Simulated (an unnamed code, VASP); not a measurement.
**Cu in two plane-wave programs**

One calculation is typed for both programs; each brings its own data sets and cutoff. How far apart do they land?

Calculated with the unnamed code; plane waves, with VASP 6.6.1 beside it; single point at PBEsol.

## (1) The structure

The structure is cubic, space group Fm-3m (No. 225). Conventional cell: a = 3.564 Å, b = 3.564 Å, c = 3.564 Å, α = 90.00°, β = 90.00°, γ = 90.00°. Nearest to Cu lie 12 Cu at 2.52 Å.

## (2) VASP: single point, PBEsol

With cell and atoms fixed, the geometry can't cause a difference; cores, projectors, grids and the points listed under the comparison can.

Lines of VASP's logs that name or quote its potential files are left out.

File INCAR:

```
SYSTEM = Cu
PREC = Normal
ENCUT = 300
EDIFF = 1E-05
NELM = 120
ISMEAR = 1
SIGMA = 0.2
LREAL = Auto
ALGO = Fast
GGA = PS
NBANDS = 176
LASPH = .TRUE.
LORBIT = 11
LWAVE = .FALSE.
LCHARG = .FALSE.
KPAR = 4
NCORE = 2
```

File POSCAR:

```
Cu
1.0
    0.0000000000      5.3453303811      5.3453303811
    5.3453303811      0.0000000000      5.3453303811
    5.3453303811      5.3453303811      0.0000000000
Cu
27
Direct
    0.0000000000      0.0000000000      0.0000000000
    0.0000000000      0.0000000000      0.3333333333
    0.0000000000      0.0000000000      0.6666666667
    0.0000000000      0.3333333333      0.0000000000
    0.0000000000      0.3333333333      0.3333333333
    0.0000000000      0.3333333333      0.6666666667
    0.0000000000      0.6666666667      0.0000000000
    0.0000000000      0.6666666667      0.3333333333
    0.0000000000      0.6666666667      0.6666666667
    0.3333333333      0.0000000000      0.0000000000
    0.3333333333      0.0000000000      0.3333333333
    0.3333333333      0.0000000000      0.6666666667
    0.3333333333      0.3333333333      0.0000000000
    0.3333333333      0.3333333333      0.3333333333
    0.3333333333      0.3333333333      0.6666666667
    0.3333333333      0.6666666667      0.0000000000
    0.3333333333      0.6666666667      0.3333333333
    0.3333333333      0.6666666667      0.6666666667
    0.6666666667      0.0000000000      0.0000000000
    0.6666666667      0.0000000000      0.3333333333
    0.6666666667      0.0000000000      0.6666666667
    0.6666666667      0.3333333333      0.0000000000
    0.6666666667      0.3333333333      0.3333333333
    0.6666666667      0.3333333333      0.6666666667
    0.6666666667      0.6666666667      0.0000000000
    0.6666666667      0.6666666667      0.3333333333
    0.6666666667      0.6666666667      0.6666666667
```

File KPOINTS:

```
Automatic mesh
0
Gamma
6 6 6
0 0 0
```

The projector-augmented-wave data sets are Cu (PBE family, release 64).

Run with:

```bash
$ mpirun -np 8 vasp_std
```

Numbers of over 12 decimals in the logs are rounded to 6 here.

The log of the run:

```text
[banner, memory and clock lines left out]
running    8 mpi-ranks, on    1 nodes
 distrk:  each k-point on    2 cores,    4 groups
 distr:  one band on    2 cores,    1 groups

 POSCAR found type information on POSCAR Cu
 POSCAR found :  1 types and      27 ions
|                                                                             |
|               ----> ADVICE to this user running VASP <----                  |
|                                                                             |
|     You enforced a specific xc type in the INCAR file but a different       |
|     [... a line on the potential file left out ...]
|     I HOPE YOU KNOW WHAT YOU ARE DOING!                                     |
|                                                                             |

 LDA part: xc-table for (Slater+PW92), standard interpolation
 POSCAR, INCAR and KPOINTS ok, starting setup
 FFT: planning ... GRIDC
 FFT: planning ... GRID_SOFT
 FFT: planning ... GRID
 WAVECAR not read
 entering main loop
       N       E                     dE             d eps       ncg     rms          rms(c)
DAV:   1     0.265010709555E+04    0.26501E+04   -0.81669E+04  5640   0.198E+03
DAV:   2     0.304687717339E+03   -0.23454E+04   -0.22783E+04  5632   0.484E+02
DAV:   3    -0.119702088683E+03   -0.42439E+03   -0.39027E+03  5632   0.240E+02
DAV:   4    -0.145455230716E+03   -0.25753E+02   -0.25060E+02  6056   0.834E+01
DAV:   5    -0.145995138213E+03   -0.53991E+00   -0.53898E+00  6112   0.137E+01    0.436E+01
RMM:   6    -0.124924965428E+03    0.21070E+02   -0.29836E+02  5867   0.106E+02    0.214E+01
RMM:   7    -0.116330470659E+03    0.85945E+01   -0.59987E+01  5767   0.506E+01    0.401E+00
RMM:   8    -0.116326629639E+03    0.38410E-02   -0.36544E+00  6073   0.440E+00    0.405E-01
RMM:   9    -0.116329304625E+03   -0.26750E-02   -0.27754E-01  6285   0.294E+00    0.251E-01
RMM:  10    -0.116332770819E+03   -0.34662E-02   -0.52188E-02  6605   0.634E-01    0.174E-01
RMM:  11    -0.116332748850E+03    0.21968E-04   -0.70094E-03  6753   0.277E-01    0.388E-02
RMM:  12    -0.116332927134E+03   -0.17828E-03   -0.19597E-03  6723   0.106E-01    0.182E-02
RMM:  13    -0.116332936643E+03   -0.95093E-05   -0.14391E-04  5247   0.357E-02    0.128E-02
RMM:  14    -0.116332930825E+03    0.58179E-05   -0.22459E-05  3767   0.185E-02
   1 F= -.11633293E+03 E0= -.11633115E+03  d E =-.535672E-02
```

Parts of OUTCAR (step 2):

```text
ion  position               nearest neighbor table
   1  0.000  0.000  0.000-   2 2.52   3 2.52   4 2.52   6 2.52   7 2.52   8 2.52  10 2.52  12 2.52
                            16 2.52  19 2.52  20 2.52  22 2.52
   2  0.000  0.000  0.333-   1 2.52   4 2.52   5 2.52   8 2.52  10 2.52  11 2.52  17 2.52  20 2.52
                            23 2.52  21 2.52   9 2.52   3 2.52
   3  0.000  0.000  0.667-   1 2.52   6 2.52   7 2.52   9 2.52  12 2.52  18 2.52  19 2.52  21 2.52
                            24 2.52  11 2.52   5 2.52   2 2.52
   4  0.000  0.333  0.000-   1 2.52   2 2.52   5 2.52   6 2.52  10 2.52  13 2.52  15 2.52  22 2.52
                            23 2.52   9 2.52  25 2.52   7 2.52
   5  0.000  0.333  0.333-   2 2.52   4 2.52  11 2.52  13 2.52  14 2.52  23 2.52   3 2.52   7 2.52
                            24 2.52  26 2.52   6 2.52   8 2.52
   6  0.000  0.333  0.667-   1 2.52   3 2.52   4 2.52  12 2.52  15 2.52  22 2.52  24 2.52  14 2.52
                            27 2.52   5 2.52   8 2.52   9 2.52
   7  0.000  0.667  0.000-   1 2.52   3 2.52   8 2.52   9 2.52  16 2.52  18 2.52  19 2.52  25 2.52
                            26 2.52  13 2.52   5 2.52   4 2.52
   8  0.000  0.667  0.333-   1 2.52   2 2.52   7 2.52  16 2.52  17 2.52  20 2.52  26 2.52  14 2.52
                            27 2.52   6 2.52   5 2.52   9 2.52
   9  0.000  0.667  0.667-   3 2.52   7 2.52  18 2.52  21 2.52  25 2.52  27 2.52   4 2.52   2 2.52
                            15 2.52  17 2.52   6 2.52   8 2.52
  10  0.333  0.000  0.000-   1 2.52   2 2.52   4 2.52  11 2.52  12 2.52  13 2.52  15 2.52  16 2.52
                            17 2.52  21 2.52  25 2.52  19 2.52
  11  0.333  0.000  0.333-   2 2.52   5 2.52  10 2.52  13 2.52  14 2.52  17 2.52   3 2.52  18 2.52
                            19 2.52  26 2.52  20 2.52  12 2.52
  12  0.333  0.000  0.667-   1 2.52   3 2.52   6 2.52  10 2.52  15 2.52  16 2.52  18 2.52  14 2.52
                            27 2.52  20 2.52  21 2.52  11 2.52
  13  0.333  0.333  0.000-   4 2.52   5 2.52  10 2.52  11 2.52  14 2.52  15 2.52   7 2.52  18 2.52
                            19 2.52  24 2.52  22 2.52  16 2.52
  14  0.333  0.333  0.333-   5 2.52  11 2.52  13 2.52   6 2.52  12 2.52   8 2.52  16 2.52  20 2.52
                            22 2.52  15 2.52  17 2.52  23 2.52
  15  0.333  0.333  0.667-   4 2.52   6 2.52  10 2.52  12 2.52  13 2.52   9 2.52  21 2.52  17 2.52
                            18 2.52  14 2.52  23 2.52  24 2.52
  16  0.333  0.667  0.000-   1 2.52   7 2.52   8 2.52  10 2.52  12 2.52  17 2.52  18 2.52  14 2.52
                            27 2.52  22 2.52  25 2.52  13 2.52
  17  0.333  0.667  0.333-   2 2.52   8 2.52  10 2.52  11 2.52  16 2.52   9 2.52  25 2.52  14 2.52
                            18 2.52  23 2.52  15 2.52  26 2.52
  18  0.333  0.667  0.667-   3 2.52   7 2.52   9 2.52  12 2.52  16 2.52  13 2.52  11 2.52  15 2.52
                            17 2.52  24 2.52  26 2.52  27 2.52
  19  0.667  0.000  0.000-   1 2.52   3 2.52   7 2.52  20 2.52  21 2.52  22 2.52  24 2.52  25 2.52
                            26 2.52  11 2.52  13 2.52  10 2.52
  20  0.667  0.000  0.333-   1 2.52   2 2.52   8 2.52  19 2.52  22 2.52  23 2.52  26 2.52  14 2.52
                            27 2.52  12 2.52  21 2.52  11 2.52
  21  0.667  0.000  0.667-   3 2.52   9 2.52  19 2.52  24 2.52  25 2.52  27 2.52  23 2.52  10 2.52
                            15 2.52   2 2.52  12 2.52  20 2.52
  22  0.667  0.333  0.000-   1 2.52   4 2.52   6 2.52  19 2.52  20 2.52  23 2.52  24 2.52  14 2.52
                            27 2.52  16 2.52  25 2.52  13 2.52
  23  0.667  0.333  0.333-   2 2.52   4 2.52   5 2.52  20 2.52  22 2.52  21 2.52  25 2.52  15 2.52
                            17 2.52  24 2.52  14 2.52  26 2.52
  24  0.667  0.333  0.667-   3 2.52   6 2.52  19 2.52  21 2.52  22 2.52  13 2.52   5 2.52  18 2.52
                            15 2.52  23 2.52  26 2.52  27 2.52
  25  0.667  0.667  0.000-   7 2.52   9 2.52  19 2.52  21 2.52  26 2.52  27 2.52  10 2.52  23 2.52
                            17 2.52   4 2.52  22 2.52  16 2.52
  26  0.667  0.667  0.333-   7 2.52   8 2.52  19 2.52  20 2.52  25 2.52  11 2.52   5 2.52  18 2.52
                            23 2.52  24 2.52  17 2.52  27 2.52
  27  0.667  0.667  0.667-   9 2.52  21 2.52  25 2.52  12 2.52  16 2.52  20 2.52   8 2.52  22 2.52
                             6 2.52  24 2.52  18 2.52  26 2.52

  LATTYP: Found a face centered cubic cell.
 ALAT       =    10.6906607622

 Subroutine GETGRP returns: Found 48 space group operations
 (whereof 48 operations were pure point group operations)

The static configuration has the point symmetry O_h .

 Found     16 irreducible k-points:

   k-points           NKPTS =     16   k-points in BZ     NKDIM =     16   number of bands    NBANDS=    176

   dimension x,y,z NGX =    32 NGY =   32 NGZ =   32
   dimension x,y,z NGXF=    64 NGYF=   64 NGZF=   64

   ENCUT  =  300.0 eV  22.05 Ry    4.70 a.u.  10.68 10.68 10.68*2*pi/ulx,y,z

   NELECT =     297.0000    total number of electrons

 k-points in reciprocal lattice and weights: Automatic mesh
   0.00000000  0.00000000  0.00000000       0.005
   0.16666667  0.00000000  0.00000000       0.037
   0.33333333  0.00000000  0.00000000       0.037
   0.50000000  0.00000000  0.00000000       0.019
   0.16666667  0.16666667  0.00000000       0.028
   0.33333333  0.16666667  0.00000000       0.111
   0.50000000  0.16666667  0.00000000       0.111
  -0.33333333  0.16666667  0.00000000       0.111
  -0.16666667  0.16666667  0.00000000       0.056
[...]
-0.33333333  0.33333333  0.16666667       0.111
  -0.33333333  0.50000000  0.16666667       0.056

 average (electrostatic) potential at core
       1 -63.1312       2 -63.1311       3 -63.1311       4 -63.1311       5 -63.1310
       6 -63.1311       7 -63.1311       8 -63.1311       9 -63.1310      10 -63.1311
      11 -63.1310      12 -63.1311      13 -63.1310      14 -63.1310      15 -63.1309
      16 -63.1311      17 -63.1309      18 -63.1309      19 -63.1311      20 -63.1311
      21 -63.1310      22 -63.1311      23 -63.1309      24 -63.1309      25 -63.1310
      26 -63.1309      27 -63.1310

 E-fermi :   7.9036

 k-point     1 :       0.0000    0.0000    0.0000
  band No.  band energies     occupation
    ...
    146       6.1150      2.00000
    147       6.1150      2.00000
    148       6.1150      2.00000
    149       6.1150      2.00000
    150       6.1150      2.00000
    151      11.2769     -0.00000
    152      11.2769     -0.00000
    153      11.2769     -0.00000
    154      11.2770     -0.00000
    155      11.2770     -0.00000
    ...

 k-point     2 :       0.1667    0.0000    0.0000
  band No.  band energies     occupation
    ...
    146       6.2718      2.00000
    147       6.2718      2.00000
    148       6.6687      2.00000
    149       6.6687      2.00000
    150       6.6687      2.00000
    151       9.8125     -0.00000
    152       9.8125     -0.00000
    153       9.8125     -0.00000
    154      11.3318     -0.00000
    155      11.3318     -0.00000
    ...

 k-point     3 :       0.3333    0.0000    0.0000
  band No.  band energies     occupation
    ...
    146       6.8172      2.00000
    147       6.8172      2.00000
    148       7.7938      1.79137
    149       7.7938      1.79136
    150       7.7938      1.79135
    151       8.5834     -0.00002
    152       8.5834     -0.00002
    153       8.5834     -0.00002
    154      10.7346     -0.00000
    155      10.7346     -0.00000
    ...

  Total       -4.2376743     -4.2376743     -4.2376743      0.0000000      0.0000000     -0.0000000
  in kB      -22.2271869    -22.2271869    -22.2271869      0.0000000      0.0000000     -0.0000000
  external PRESSURE =     -22.2271869 kB  Pullay stress =       0.0000000 kB

  energy-cutoff  :      300.00
  volume of cell :      305.46
      direct lattice vectors                 reciprocal lattice vectors
     0.000000000  5.345330381  5.345330381    -0.093539588  0.093539588  0.093539588
     5.345330381  0.000000000  5.345330381     0.093539588 -0.093539588  0.093539588
     5.345330381  5.345330381  0.000000000     0.093539588  0.093539588 -0.093539588

 POSITION                                       TOTAL-FORCE (eV/Angst)
 -----------------------------------------------------------------------------------
      0.00000      0.00000      0.00000        -0.000000     -0.000000      0.000000
      1.78178      1.78178      0.00000         0.000000      0.000000      0.000000
      3.56355      3.56355      0.00000        -0.000000      0.000000      0.000000
      1.78178      0.00000      1.78178        -0.000000      0.000000      0.000000
      3.56355      1.78178      1.78178        -0.000000      0.000000      0.000000
      5.34533      3.56355      1.78178        -0.000000      0.000000      0.000000
      3.56355      0.00000      3.56355         0.000000      0.000000      0.000000
      5.34533      1.78178      3.56355         0.000000      0.000000     -0.000000
      7.12711      3.56355      3.56355         0.000000     -0.000000     -0.000000
      0.00000      1.78178      1.78178        -0.000000     -0.000000      0.000000
      1.78178      3.56355      1.78178         0.000000      0.000000     -0.000000
      3.56355      5.34533      1.78178         0.000000     -0.000000     -0.000000
      1.78178      1.78178      3.56355        -0.000000      0.000000     -0.000000
      3.56355      3.56355      3.56355        -0.000000      0.000000     -0.000000
      5.34533      5.34533      3.56355        -0.000000      0.000000      0.000000
      3.56355      1.78178      5.34533        -0.000000     -0.000000     -0.000000
      5.34533      3.56355      5.34533         0.000000      0.000000     -0.000000
      7.12711      5.34533      5.34533         0.000000     -0.000000     -0.000000
      0.00000      3.56355      3.56355        -0.000000     -0.000000      0.000000
      1.78178      5.34533      3.56355        -0.000000      0.000000     -0.000000
      3.56355      7.12711      3.56355        -0.000000     -0.000000      0.000000
      1.78178      3.56355      5.34533         0.000000     -0.000000     -0.000000
      3.56355      5.34533      5.34533         0.000000     -0.000000      0.000000
      5.34533      7.12711      5.34533         0.000000     -0.000000     -0.000000
      3.56355      3.56355      7.12711        -0.000000     -0.000000     -0.000000
      5.34533      5.34533      7.12711         0.000000      0.000000      0.000000
      7.12711      7.12711      7.12711         0.000000     -0.000000     -0.000000
 -----------------------------------------------------------------------------------
    total drift:                               -0.000000     -0.000000      0.000000

  FREE ENERGIE OF THE ION-ELECTRON SYSTEM (eV)
  ---------------------------------------------------
  free  energy   TOTEN  =      -116.3329308251 eV

  energy  without entropy=     -116.3275741021  energy(sigma->0) =     -116.33114525

 total charge
# of ion       s       p       d       tot
------------------------------------------
    1        0.466   0.416   9.174  10.056
    2        0.466   0.416   9.174  10.056
    3        0.466   0.416   9.174  10.056
    4        0.466   0.416   9.174  10.056
    5        0.466   0.416   9.174  10.056
    6        0.466   0.416   9.174  10.056
    7        0.466   0.416   9.174  10.056
    8        0.466   0.416   9.174  10.056
    9        0.466   0.416   9.174  10.056
   10        0.466   0.416   9.174  10.056
   11        0.466   0.416   9.174  10.056
   12        0.466   0.416   9.174  10.056
   13        0.466   0.416   9.174  10.056
   14        0.466   0.416   9.174  10.056
   15        0.466   0.416   9.174  10.056
   16        0.466   0.416   9.174  10.056
   17        0.466   0.416   9.174  10.056
   18        0.466   0.416   9.174  10.056
   19        0.466   0.416   9.174  10.056
   20        0.466   0.416   9.174  10.056
   21        0.466   0.416   9.174  10.056
   22        0.466   0.416   9.174  10.056
   23        0.466   0.416   9.174  10.056
   24        0.466   0.416   9.174  10.056
   25        0.466   0.416   9.174  10.056
   26        0.466   0.416   9.174  10.056
   27        0.466   0.416   9.174  10.056
--------------------------------------------------
tot         12.578  11.240 247.700 271.518

[... 3 further parts left out ...]
```

This run has no spin polarisation. Its electron count is odd, so without a moment it is a metal by construction. The PAW data sets were made with PBE, which is usual practice but a small mismatch for other functionals.

(Part 1 of 2 ends here.)

[Lines on the potential files, build, host, timing and source positions are cut from VASP's logs without a mark.]

[Logs are printed without paths, hosts, clocks, repeated set-up lines and the standing remarks that a program may print on its own settings, such as how far it seeks lower states.]

[Hosts, paths, dates, database ids (printed as entryN), source tags and the programs' standing remarks are cut or masked in the printed files.]
